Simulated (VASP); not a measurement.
Consider the following.

```
Au
1.0
    0.00000     2.08765     2.07727
    2.07727     0.00000     2.07727
    2.07727     2.08765     0.00000
Au
1
Cartesian
  0.00000   0.00000   0.00000
```

Calculation: PBE GGA, VASP's PBE PAW potentials (set 64) (plane waves; VASP 6.6.1). Run with 480 eV cut-off, 14×14×14 Γ-centred mesh, first-order Methfessel-Paxton smearing of 0.10 eV, potentials Au.

Unless said otherwise, spin-orbit coupling is left out, though it shifts the bands of the heavy elements here.

### Question
Predict the energy per atom (σ→0), band gap (on the k-mesh) with the smallest direct gap where there is one.

### Answer

The band gap (on the k-mesh) is none (metal, semimetal or under 0.01 eV) and the energy per atom (σ→0) is -3.218 eV/atom.

The absolute energy has meaning only against runs of the same code, potentials and settings.

The compound is Au in the fcc structure. This cell was strained or had an atom moved on purpose.
